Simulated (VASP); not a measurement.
Calculation: PBE GGA with spin-orbit coupling, VASP's PBE PAW potentials (set 64) (plane waves; VASP).

Input for VASP

File KPOINTS:
```
Automatic mesh
0
gamma
3 3 4
0 0 0
```

### INCAR
```
ENCUT = 300   ! plane-wave cut-off (eV)
LMAXMIX = 4
ALGO = Normal   ! blocked Davidson
PREC = Accurate
LREAL = Auto   ! projection in real space or not
LSORBIT = .TRUE.
LASPH = .TRUE.   ! aspherical one-centre terms
LORBIT = 11
EDIFF = 1E-6
GGA = PE
LNONCOLLINEAR = .TRUE.
LCHARG = .FALSE.
SYSTEM = BaZrS3
LWAVE = .FALSE.
SIGMA = 0.01   ! width (eV)
ISIF = 2
GGA_COMPAT = .FALSE.
MAGMOM = 60*0.0
ISMEAR = 0
NELM = 100   ! most electronic steps
```

POSCAR:
```
BaZrS3
1
    7.0424550000     0.0000000000     0.0000000000
    0.0000000000     9.9122810000     0.0000000000
    0.0000000000     0.0000000000     6.9724400000
Ba Zr S
4 4 12
Direct
  0.0430300000   0.2500000000   0.0087500000
  0.9569700000   0.7500000000   0.9912500000
  0.4569700000   0.7500000000   0.5087500000
  0.5430300000   0.2500000000   0.4912500000
  0.0000000000   0.0000000000   0.5000000000
  0.5000000000   0.0000000000   0.0000000000
  0.5000000000   0.5000000000   0.0000000000
  0.0000000000   0.5000000000   0.5000000000
  0.9941600000   0.2500000000   0.5609000000
  0.0058400000   0.7500000000   0.4391000000
  0.5058400000   0.7500000000   0.0609000000
  0.4941600000   0.2500000000   0.9391000000
  0.2132600000   0.9681800000   0.7866200000
  0.7867400000   0.0318200000   0.2133800000
  0.2867400000   0.0318200000   0.2866200000
  0.7132600000   0.9681800000   0.7133800000
  0.7132600000   0.5318200000   0.7133800000
  0.2867400000   0.4681800000   0.2866200000
  0.7867400000   0.4681800000   0.2133800000
  0.2132600000   0.5318200000   0.7866200000
```

POTCAR, in this order: Ba_sv Zr_sv S (PBE.64 set). Program: vasp_ncl.

At this cut-off the stress carries a Pulay error, which pulls relaxed volumes low.

Q: Predict the energy per atom (σ→0), pressure, band gap (on the k-mesh).

A: 
```
Property                           Value
------------------------  --------------
energy per atom (σ→0)     -6.432 eV/atom
band gap (on the k-mesh)         0.92 eV
pressure                        3.21 GPa
```

**OSZICAR**
```
...
DAV:  10    -0.128632874517E+03   -0.86670E-04   -0.13133E-02  5928   0.348E-01    0.382E-01
DAV:  11    -0.128634604641E+03   -0.17301E-02   -0.70394E-03  5984   0.284E-01    0.169E-01
DAV:  12    -0.128634538615E+03    0.66026E-04   -0.11933E-03  5416   0.109E-01    0.866E-02
DAV:  13    -0.128634566009E+03   -0.27394E-04   -0.99627E-05  5928   0.273E-02    0.194E-02
DAV:  14    -0.128634585699E+03   -0.19691E-04   -0.19643E-05  4968   0.134E-02    0.562E-03
DAV:  15    -0.128634589073E+03   -0.33742E-05   -0.37966E-06  4704   0.541E-03    0.299E-03
DAV:  16    -0.128634589283E+03   -0.20980E-06   -0.48426E-07  2808   0.207E-03
   1 F= -.12863459E+03 E0= -.12863459E+03  d E =-.779952E-50  mag=     0.0000     0.0000    -0.0000
```

The structure comes from a computed database's BaZrS3 entry; how it stands against other phases isn't given here. The cell was not relaxed at this level. The run is one of a series of settings (GGA_COMPAT = .FALSE., LNONCOLLINEAR = .TRUE., LSORBIT = .TRUE., MAGMOM = 0.0 0.0 0.0 0.0 0.0 0.0 0.0 0.0 0.0 0.0 0.0 0.0 0.0 0.0 0.0 0.0 0.0 0.0 0.0 0.0 0.0 0.0 0.0 0.0 0.0 0.0 0.0 0.0 0.0 0.0 0.0 0.0 0.0 0.0 0.0 0.0 0.0 0.0 0.0 0.0 0.0 0.0 0.0 0.0 0.0 0.0 0.0 0.0 0.0 0.0 0.0 0.0 0.0 0.0 0.0 0.0 0.0 0.0 0.0 0.0, program vasp_ncl against the base run), some of them coarse on purpose.
